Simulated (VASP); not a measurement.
# A slab model of 1T-ZrS2 bilayer, AB

Aim: model 1T-ZrS2 bilayer, AB by a slab and find how far its highest filled level lies below the vacuum.

Main program and level: VASP 6.6.1; PBEsol with D3(BJ); plane waves and PAW (S, Zr_sv).

### 1. Starting point

The cell holds 6 atoms: 4 S and 2 Zr. Its edges and angles: a = 3.680 Å, b = 3.680 Å, c = 27.302 Å, α = 90.0°, β = 90.0°, γ = 120.0°. Vacuum lies along c.

### 2. Surface relaxation

The sheet's cell relaxes in its plane with the atoms, while the vacuum is kept.

INCAR

```
SYSTEM = ZrS2
PREC = Normal
ENCUT = 400
EDIFF = 1E-05
NELM = 120
ISMEAR = -1
SIGMA = 0.05
LREAL = .FALSE.
ALGO = Fast
GGA = PS
IVDW = 12
NBANDS = 30
LASPH = .TRUE.
LORBIT = 11
LWAVE = .FALSE.
LCHARG = .FALSE.
KPAR = 2
IBRION = 2
NSW = 40
ISIF = 3
EDIFFG = -0.02
POTIM = 0.4
IDIPOL = 3
LDIPOL = .TRUE.
DIPOL = 0.5 0.5 0.5
LATTICE_CONSTRAINTS = .TRUE. .TRUE. .FALSE.
```

POSCAR

```
ZrS2
1.0
    3.6800000000      0.0000000000      0.0000000000
   -1.8400000000      3.1869734859      0.0000000000
    0.0000000000      0.0000000000     27.3016082603
S Zr
4 2
Direct
    0.6666666667      0.3333333333      0.3296509097
    0.3333333333      0.6666666667      0.4450581817
    0.0000000000      0.0000000000      0.5549418183
    0.6666666667      0.3333333333      0.6703490903
    0.0000000000      0.0000000000      0.3873545457
    0.3333333333      0.6666666667      0.6126454543
```

KPOINTS

```
Automatic mesh
0
Gamma
12 12 1
0 0 0
```

The projector-augmented-wave data sets are S and Zr_sv (PBE family, release 64).

The run is started by

```
$ mpirun -np 2 vasp_std
```

What it wrote:

```text
[banner, memory and clock lines left out]
running    2 mpi-ranks, on    1 nodes
 distrk:  each k-point on    1 cores,    2 groups
 distr:  one band on    1 cores,    1 groups

 POSCAR found type information on POSCAR S Zr
 POSCAR found :  2 types and       6 ions
|                                                                             |
|               ----> ADVICE to this user running VASP <----                  |
|                                                                             |
|     You enforced a specific xc type in the INCAR file but a different       |
|     [... a line on the potential file left out ...]
|     I HOPE YOU KNOW WHAT YOU ARE DOING!                                     |
|                                                                             |

 LDA part: xc-table for (Slater+PW92), standard interpolation
 POSCAR, INCAR and KPOINTS ok, starting setup
 FFT: planning ... GRIDC
 FFT: planning ... GRID_SOFT
 FFT: planning ... GRID
 WAVECAR not read
 entering main loop
       N       E                     dE             d eps       ncg     rms          rms(c)
DAV:   1     0.359985966221E+03    0.35999E+03   -0.19298E+04  1364   0.108E+03
DAV:   2    -0.643051433996E+01   -0.36642E+03   -0.35756E+03  1554   0.289E+02
DAV:   3    -0.463734382862E+02   -0.39943E+02   -0.39528E+02  1692   0.838E+01
DAV:   4    -0.489214270097E+02   -0.25480E+01   -0.25436E+01  1864   0.200E+01
DAV:   5    -0.490190475115E+02   -0.97621E-01   -0.97604E-01  1636   0.293E+00    0.195E+01
RMM:   6    -0.445406914593E+02    0.44784E+01   -0.14159E+01  1327   0.143E+01    0.913E+00
RMM:   7    -0.446579738198E+02   -0.11728E+00   -0.57239E+00  1600   0.802E+00    0.416E+00
RMM:   8    -0.446144643126E+02    0.43510E-01   -0.11729E+00  1419   0.507E+00    0.198E+00
RMM:   9    -0.445713233165E+02    0.43141E-01   -0.42540E-01  1533   0.296E+00    0.983E-01
RMM:  10    -0.445759314332E+02   -0.46081E-02   -0.12219E-01  1708   0.142E+00    0.517E-01
RMM:  11    -0.445791967728E+02   -0.32653E-02   -0.52323E-02  1780   0.739E-01    0.444E-01
RMM:  12    -0.445827798426E+02   -0.35831E-02   -0.25141E-02  1787   0.500E-01    0.685E-01
RMM:  13    -0.445805586694E+02    0.22212E-02   -0.28147E-02  1611   0.855E-01    0.363E-01
RMM:  14    -0.445803748759E+02    0.18379E-03   -0.47190E-03  1569   0.385E-01    0.170E-01
RMM:  15    -0.445806354754E+02   -0.26060E-03   -0.26821E-03  1770   0.210E-01    0.150E-01
RMM:  16    -0.445808359603E+02   -0.20048E-03   -0.89693E-04  1711   0.151E-01    0.130E-01
RMM:  17    -0.445809136986E+02   -0.77738E-04   -0.51307E-04  1674   0.843E-02    0.608E-02
RMM:  18    -0.445810081252E+02   -0.94427E-04   -0.20709E-04  1387   0.501E-02    0.321E-02
RMM:  19    -0.445810869456E+02   -0.78820E-04   -0.12374E-04  1353   0.427E-02    0.409E-02
RMM:  20    -0.445810961454E+02   -0.91997E-05   -0.37847E-05  1070   0.287E-02
   1 F= -.46031357E+02 E0= -.46031310E+02  d E =-.460314E+02
 curvature:   0.00 expect dE= 0.000E+00 dE for cont linesearch  0.000E+00
 trial: gam= 0.00000 g(F)=  0.358E+00 g(S)=  0.791E+00 ort = 0.000E+00 (trialstep = 0.100E+01)
 search vector abs. value=  0.115E+01
 bond charge predicted
       N       E                     dE             d eps       ncg     rms          rms(c)
DAV:   1    -0.475957619494E+02   -0.30147E+01   -0.13418E+02  1140   0.775E+01    0.239E+01
RMM:   2    -0.453059647282E+02    0.22898E+01   -0.74112E+00  1275   0.170E+01    0.628E+00
RMM:   3    -0.447921925623E+02    0.51377E+00   -0.24200E+00  1276   0.905E+00    0.284E+00
RMM:   4    -0.448216920603E+02   -0.29499E-01   -0.73756E-01  1482   0.397E+00    0.242E+00
RMM:   5    -0.448443005383E+02   -0.22608E-01   -0.17289E-01  1648   0.172E+00    0.143E+00
RMM:   6    -0.448495596164E+02   -0.52591E-02   -0.47087E-02  1567   0.891E-01    0.142E+00
RMM:   7    -0.448530667943E+02   -0.35072E-02   -0.17908E-02  1584   0.699E-01    0.322E-01
RMM:   8    -0.448535304963E+02   -0.46370E-03   -0.10146E-02  1672   0.436E-01    0.150E-01
RMM:   9    -0.448541144501E+02   -0.58395E-03   -0.54900E-03  1748   0.246E-01    0.135E-01
RMM:  10    -0.448542472620E+02   -0.13281E-03   -0.13892E-03  1751   0.132E-01    0.158E-01
RMM:  11    -0.448542339941E+02    0.13268E-04   -0.47530E-04  1623   0.107E-01    0.105E-01
RMM:  12    -0.448542745810E+02   -0.40587E-04   -0.28005E-04  1527   0.843E-02    0.494E-02
RMM:  13    -0.448542908766E+02   -0.16296E-04   -0.11107E-04  1334   0.495E-02    0.422E-02
RMM:  14    -0.448543329921E+02   -0.42116E-04   -0.40645E-05  1123   0.333E-02    0.206E-02
RMM:  15    -0.448543575134E+02   -0.24521E-04   -0.23867E-05   987   0.265E-02    0.158E-02
RMM:  16    -0.448543697838E+02   -0.12270E-04   -0.19956E-05   895   0.253E-02    0.915E-03
RMM:  17    -0.448543779281E+02   -0.81443E-05   -0.19310E-05   873   0.203E-02
   2 F= -.46472056E+02 E0= -.46471708E+02  d E =-.440699E+00
[...]
WARNING in EDDRMM: call to ZHEGV failed, returncode =   6  3     19
[... from here on, the cycles between the ionic steps are left out ...]
   3 F= -.46512303E+02 E0= -.46512086E+02  d E =-.480946E+00
   4 F= -.46512154E+02 E0= -.46511947E+02  d E =-.480796E+00
[...]
WARNING in EDDRMM: call to ZHEGV failed, returncode =   8  4     21
[...]
WARNING in EDDRMM: call to ZHEGV failed, returncode =   6  3     11
   5 F= -.46543508E+02 E0= -.46543412E+02  d E =-.313542E-01
   6 F= -.46577797E+02 E0= -.46577788E+02  d E =-.656436E-01
   7 F= -.46578262E+02 E0= -.46578250E+02  d E =-.661084E-01
   8 F= -.46578241E+02 E0= -.46578228E+02  d E =-.660872E-01
   9 F= -.46579141E+02 E0= -.46579129E+02  d E =-.900394E-03
  10 F= -.46581266E+02 E0= -.46581252E+02  d E =-.302452E-02
  11 F= -.46582920E+02 E0= -.46582906E+02  d E =-.467872E-02
  12 F= -.46583099E+02 E0= -.46583085E+02  d E =-.179168E-03
  13 F= -.46583611E+02 E0= -.46583597E+02  d E =-.690999E-03
  14 F= -.46584618E+02 E0= -.46584605E+02  d E =-.169870E-02
  15 F= -.46586587E+02 E0= -.46586573E+02  d E =-.366674E-02
  16 F= -.46590300E+02 E0= -.46590286E+02  d E =-.737991E-02
  17 F= -.46596847E+02 E0= -.46596833E+02  d E =-.139275E-01
[...]
WARNING in EDDRMM: call to ZHEGV failed, returncode =   8  4     13
[...]
WARNING in EDDRMM: call to ZHEGV failed, returncode =   8  4     11
  18 F= -.46605857E+02 E0= -.46605842E+02  d E =-.229370E-01
  19 F= -.46600352E+02 E0= -.46600333E+02  d E =-.174318E-01
  20 F= -.46607941E+02 E0= -.46607926E+02  d E =-.250212E-01
  21 F= -.46614549E+02 E0= -.46614532E+02  d E =-.660847E-02
  22 F= -.46617273E+02 E0= -.46617253E+02  d E =-.933173E-02
  23 F= -.46617384E+02 E0= -.46617360E+02  d E =-.944315E-02
  24 F= -.46618218E+02 E0= -.46618197E+02  d E =-.102775E-01
  25 F= -.46618127E+02 E0= -.46618105E+02  d E =-.101864E-01
  26 F= -.46618242E+02 E0= -.46618220E+02  d E =-.103006E-01
  27 F= -.46618245E+02 E0= -.46618223E+02  d E =-.103036E-01
  28 F= -.46618314E+02 E0= -.46618293E+02  d E =-.697633E-04
 ZBRENT: can't locate minimum, use default step
 trial-energy change:   -0.000070  1 .order   -0.000059   -0.000053   -0.000065
 step:   2.1789(harm=  2.1789)  dis= 0.00705  next Energy=   -46.618554 (dE=-0.309E-03)
 bond charge predicted
       N       E                     dE             d eps       ncg     rms          rms(c)
DAV:   1    -0.450179247777E+02   -0.24239E-02   -0.17275E-01  1140   0.265E+00    0.228E-01
RMM:   2    -0.450182178974E+02   -0.29312E-03   -0.52204E-03  1250   0.494E-01    0.571E-02
RMM:   3    -0.450182783063E+02   -0.60409E-04   -0.11730E-03  1492   0.181E-01    0.759E-02
RMM:   4    -0.450182751065E+02    0.31997E-05   -0.15015E-04  1506   0.629E-02    0.394E-02
RMM:   5    -0.450182760966E+02   -0.99006E-06   -0.99828E-05  1391   0.415E-02
  29 F= -.46618421E+02 E0= -.46618401E+02  d E =-.176178E-03
 curvature: -17.02 expect dE=-0.492E-03 dE for cont linesearch -0.468E-04
 trial: gam=-0.08815 g(F)=  0.255E-04 g(S)=  0.338E-05 ort = 0.519E-04 (trialstep = 0.872E+00)
 search vector abs. value=  0.274E-04
 reached required accuracy - stopping structural energy minimisation
```

Wall time 13 min (2 MPI ranks of AMD EPYC 7R43, shared host); peak memory 0.55 GiB.

Lines that name or quote the potential files are left out of all logs, and their timing lines are given in words.

Parts of OUTCAR (step 2):

```text
ion  position               nearest neighbor table
   1  0.667  0.333  0.330-   5 2.64   5 2.65   5 2.65
   2  0.333  0.667  0.445-   5 2.64   5 2.65   5 2.65
   3  0.000  0.000  0.555-   6 2.64   6 2.65   6 2.65
   4  0.667  0.333  0.670-   6 2.64   6 2.64   6 2.65
   5  0.000  0.000  0.387-   1 2.64   2 2.64   2 2.65   1 2.65   1 2.65   2 2.65
   6  0.333  0.667  0.613-   4 2.64   3 2.64   4 2.64   3 2.65   3 2.65   4 2.65

  LATTYP: Found a hexagonal cell.
 ALAT       =     3.6800000000
 C/A-ratio  =     7.4189152881

 Subroutine GETGRP returns: Found 12 space group operations
 (whereof  6 operations were pure point group operations)

The static configuration has the point symmetry C_3v.
 The point group associated with its full space group is D_3d.

 Found     19 irreducible k-points:

   k-points           NKPTS =     19   k-points in BZ     NKDIM =     19   number of bands    NBANDS=     30

   dimension x,y,z NGX =    18 NGY =   18 NGZ =  140
   dimension x,y,z NGXF=    36 NGYF=   36 NGZF=  280

   ENCUT  =  400.0 eV  29.40 Ry    5.42 a.u.   6.00  6.00 44.52*2*pi/ulx,y,z

   NELECT =      48.0000    total number of electrons

 k-points in reciprocal lattice and weights: Automatic mesh
   0.00000000  0.00000000  0.00000000       0.007
   0.08333333 -0.00000000  0.00000000       0.042
   0.16666667  0.00000000  0.00000000       0.042
   0.25000000 -0.00000000  0.00000000       0.042
   0.33333333  0.00000000  0.00000000       0.042
   0.41666667  0.00000000  0.00000000       0.042
   0.50000000 -0.00000000  0.00000000       0.021
   0.08333333  0.08333333  0.00000000       0.042
   0.16666667  0.08333333  0.00000000       0.083
[...]
0.33333333  0.25000000  0.00000000       0.083
   0.33333333  0.33333333  0.00000000       0.014

 Edisp (eV)   -1.60281

 dipolmoment           0.000000      0.000000      0.000000 electrons x Angstroem

 average (electrostatic) potential at core
       1 -91.9209       2 -91.9669       3 -91.9669       4 -91.9209       5 -84.8973
       6 -84.8973

 E-fermi :  -1.1356

 k-point     1 :       0.0000    0.0000    0.0000
  band No.  band energies     occupation
    ...
     20      -1.8785      2.00000
     21      -1.5810      1.99973
     22      -1.5810      1.99973
     23      -1.4642      1.99721
     24      -1.4642      1.99721
     25       0.1022      0.00000
     26       0.1023      0.00000
     27       0.1239      0.00000
     28       0.1239      0.00000
     29       0.9640      0.00000
    ...

 k-point     2 :       0.0833   -0.0000    0.0000
  band No.  band energies     occupation
    ...
     20      -2.1389      2.00000
     21      -1.9695      2.00000
     22      -1.8100      2.00000
     23      -1.7528      1.99999
     24      -1.6844      1.99997
     25       0.1492      0.00000
     26       0.2129      0.00000
     27       0.3583      0.00000
     28       0.4120      0.00000
     29       1.0549      0.00000
    ...

 k-point     3 :       0.1667    0.0000    0.0000
  band No.  band energies     occupation
    ...
     20      -2.9992      2.00000
     21      -2.2640      2.00000
     22      -2.2053      2.00000
     23      -2.0698      2.00000
     24      -1.7203      1.99998
     25       0.0025      0.00000
     26       0.1662      0.00000
     27       0.8641      0.00000
     28       0.9391      0.00000
     29       1.3026      0.00000
    ...

 Edisp (eV)   -1.60014

  Total      -0.01621    -0.01621    -0.13060     0.00000     0.00000    -0.00000
  in kB      -0.08487    -0.08487    -0.68379     0.00000     0.00000    -0.00000
  external pressure =       -0.28 kB  Pullay stress =        0.00 kB

  energy-cutoff  :      400.00
  volume of cell :      306.00
      direct lattice vectors                 reciprocal lattice vectors
     3.597506652  0.000000000  0.000000000     0.277970299  0.160486227  0.000000000
    -1.798753326  3.115532151  0.000000000    -0.000000000  0.320972454  0.000000000
     0.000000000  0.000000000 27.301608260     0.000000000  0.000000000  0.036627879

 POSITION                                       TOTAL-FORCE (eV/Angst)
 -----------------------------------------------------------------------------------
      1.79875      1.03851      9.33232        -0.000000      0.000000      0.009575
     -0.00000      2.07702     12.25424        -0.000000      0.000000     -0.015451
      0.00000      0.00000     15.04737         0.000000      0.000000      0.015451
      1.79875      1.03851     17.96929        -0.000000     -0.000000     -0.009575
      0.00000      0.00000     10.79510        -0.000000      0.000000      0.000334
     -0.00000      2.07702     16.50651         0.000000     -0.000000     -0.000334
 -----------------------------------------------------------------------------------
    total drift:                                0.000000     -0.000000      0.000000

  FREE ENERGIE OF THE ION-ELECTRON SYSTEM (eV)
  ---------------------------------------------------
  free  energy   TOTEN  =       -46.6184207391 eV

  energy  without entropy=      -46.6183812252  energy(sigma->0) =      -46.61840098

 reached required accuracy - stopping structural energy minimisation

 vacuum level on the upper side and lower side of the slab         4.687         4.687

 total charge
# of ion       s       p       d       tot
------------------------------------------
    1        1.340   2.400   0.000   3.740
    2        1.343   2.398   0.000   3.741
    3        1.343   2.398   0.000   3.741
    4        1.340   2.400   0.000   3.740
    5        2.180   6.028   1.494   9.702
    6        2.180   6.028   1.494   9.702
--------------------------------------------------
tot          9.726  21.653   2.988  34.367

[... 3 further parts left out ...]
```

The gap is read on the k-mesh alone, so it is an upper bound where the band edges lie off the mesh. The PAW data sets were made with PBE, which is usual practice but a small mismatch for other functionals. The run keeps the 12 symmetry operations of its start, so it cannot find a distortion of lower symmetry.

Step by step (22 of 29):

| step | energy less that of the first step (eV) | largest force (eV/Å) | pressure (GPa) | volume (Å³) |
| --- | --- | --- | --- | --- |
| 1 | 0.0000 | 1.5583 | -4.36 | 320.19 |
| 2 | -0.4407 | 0.0892 | 1.15 | 288.70 |
| 4 | -0.4808 | 0.4811 | -0.37 | 295.66 |
| 5 | -0.5122 | 0.3631 | -0.31 | 298.17 |
| 6 | -0.5464 | 0.1084 | -0.16 | 305.77 |
| 8 | -0.5469 | 0.0613 | -0.20 | 304.80 |
| 9 | -0.5478 | 0.0547 | -0.17 | 304.71 |
| 10 | -0.5499 | 0.1289 | -0.09 | 304.44 |
| 12 | -0.5517 | 0.2828 | 0.03 | 303.92 |
| 13 | -0.5523 | 0.2848 | 0.03 | 303.96 |
| 14 | -0.5533 | 0.2838 | 0.03 | 304.04 |
| 16 | -0.5589 | 0.2943 | -0.05 | 304.50 |
| 17 | -0.5655 | 0.3006 | -0.13 | 305.12 |
| 18 | -0.5745 | 0.3256 | -0.27 | 306.36 |
| 20 | -0.5766 | 0.3488 | -0.36 | 307.13 |
| 21 | -0.5832 | 0.2001 | -0.23 | 306.53 |
| 22 | -0.5859 | 0.1107 | -0.13 | 306.10 |
| 24 | -0.5869 | 0.0442 | -0.03 | 305.73 |
| 25 | -0.5868 | 0.0205 | 0.01 | 305.51 |
| 26 | -0.5869 | 0.0344 | -0.01 | 305.64 |
| 28 | -0.5870 | 0.0314 | -0.01 | 305.75 |
| 29 | -0.5871 | 0.0155 | -0.03 | 306.00 |

| cell as run | before | after | change |
| --- | --- | --- | --- |
| a (Å) | 3.680 | 3.598 | -2.2 % |
| b (Å) | 3.680 | 3.598 | -2.2 % |

The atoms that moved most (Å, along periodic axes as changes of fractional coordinates times the final cell, across vacuum about the mean position):

| atom | dx | dy | dz | length |
| --- | --- | --- | --- | --- |
| S1 | 0.000 | 0.000 | 0.332 | 0.332 |
| S4 | 0.000 | 0.000 | -0.332 | 0.332 |
| Zr6 | 0.000 | 0.000 | -0.220 | 0.220 |
| Zr5 | 0.000 | 0.000 | 0.220 | 0.220 |
| S2 | 0.000 | 0.000 | 0.103 | 0.103 |
| S3 | 0.000 | 0.000 | -0.103 | 0.103 |

Final coordinates:

```xyz
6
Lattice="3.5975 0.0000 0.0000 -1.7988 3.1155 0.0000 0.0000 0.0000 27.3016" Properties=species:S:1:pos:R:3
S     1.7988    1.0385    9.3323
S     0.0000    2.0770   12.2542
S     0.0000    0.0000   15.0474
S     1.7988    1.0385   17.9693
Zr    0.0000    0.0000   10.7951
Zr    0.0000    2.0770   16.5065
```

Numbers from this step:

- electronic cycles: 235
- electrons: 48
- free energy (TOTEN): -46.62 eV
- Fermi energy: -1.136 eV
- labelled metallic, from the levels on this mesh: no
- dipole moment: 0, 0, 0 e·Å
- gap on the k-mesh: 0.6918 eV
- least direct gap on the k-mesh: 1.566 eV

The run ended after 29 ionic steps, 0.587 eV below its first step, once forces and stress met EDIFFG = -0.02.

Only the dipole across the slab is computed (IDIPOL = 3); zeros along the plane are no results.

[end of part 1 of 3]

[Lines on the potential files, build, host, timing and source positions are cut from VASP's logs without a mark.]

[Logs are printed without paths, hosts, clocks, repeated set-up lines and the standing remarks that a program may print on its own settings, such as how far it seeks lower states.]

[Hosts, paths, dates, database ids (printed as entryN), source tags and the programs' standing remarks are cut or masked in the printed files.]

[In band tables of VASP the shares of atoms and orbitals are scaled to a sum of 1 inside the atoms' spheres.]

[Runs that stopped without an error message from VASP are left out.]
